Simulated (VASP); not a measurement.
Here is the system:

```xyz
2
Lattice="2.8386 0.0000 0.0000 0.0000 2.8386 0.0000 0.0000 0.0000 3.8574" Properties=species:S:1:pos:R:3 pbc="T T T"
Nb     1.4193     1.4193     1.9287
Ir     0.0000     0.0000     3.8574
```

Method: PBEsol GGA, VASP's PBE PAW potentials (set 64) (plane waves; VASP). Run with 530 eV cut-off, 12×12×9 Γ-centred mesh, first-order Methfessel-Paxton smearing of 0.10 eV, potentials Nb_sv Ir.

Finite-difference elastic constants of metals are sensitive to mesh and smearing; shear constants can be off by tens of GPa.

### Question
Give the elastic stiffness tensor with the ions relaxed (GPa, in the frame of the cell).

### Answer

```tsv
	xx	yy	zz	yz	xz	xy
xx	477	147	213	0.0	0.0	0.0
yy	147	477	213	0.0	0.0	0.0
zz	213	213	487	0.0	0.0	0.0
yz	0.0	0.0	0.0	163	0.0	0.0
xz	0.0	0.0	0.0	0.0	163	0.0
xy	0.0	0.0	0.0	0.0	0.0	59.9
```

### Question
Estimate the Hill bulk modulus, Hill shear modulus, Young's modulus, Poisson's ratio.

### Answer

```
Property                Value
------------------  ---------
Hill bulk modulus   2860 kbar
Hill shear modulus  1250 kbar
Young's modulus     3280 kbar
Poisson's ratio         0.309
```

The structure comes from a computed database's NbIr entry (P4/mmm); how it stands against other phases isn't given here. It was relaxed first.
